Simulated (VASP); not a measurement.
Input:

```
CELL_PARAMETERS angstrom
      1.49891    -2.59619     0.00000
      1.49891     2.59619     0.00000
      0.00000     0.00000     3.27111
ATOMIC_POSITIONS crystal
  Al 0.00000 0.00000 0.00000
  B  0.33333 0.66667 0.50000
  B  0.66667 0.33333 0.50000
```

Calculation: PBEsol GGA, VASP's PBE PAW potentials (set 64) (plane waves; VASP). Numerical set-up: 520 eV cut-off, Gaussian smearing of 0.050 eV, potentials Al B.

Question: Give the energies of bands 2 to 7 at the high-symmetry points, in eV from the Fermi level.

Answer: 
| band | Γ | M | K | A | L | H |
|---|---|---|---|---|---|---|
| 2 | -5.31 | -11.21 | -10.02 | -11.46 | -9.63 | -8.42 |
| 3 | -1.65 | -4.72 | -9.46 | -0.99 | -7.02 | -8.23 |
| 4 | -1.65 | -1.52 | 0.18 | -0.99 | -5.19 | -5.32 |
| 5 | -0.79 | 0.95 | 0.18 | 4.45 | -4.03 | -5.32 |
| 6 | 3.33 | 1.26 | 4.11 | 4.45 | 3.66 | -1.69 |
| 7 | 3.33 | 3.21 | 4.11 | 6.40 | 4.73 | 8.88 |

It has no gap at this level: it comes out as a metal or semimetal.

The compound is AlB2 in the AlB2 type structure. It was relaxed first. The electron count is odd and the run is not spin-polarised, which forces a metal.
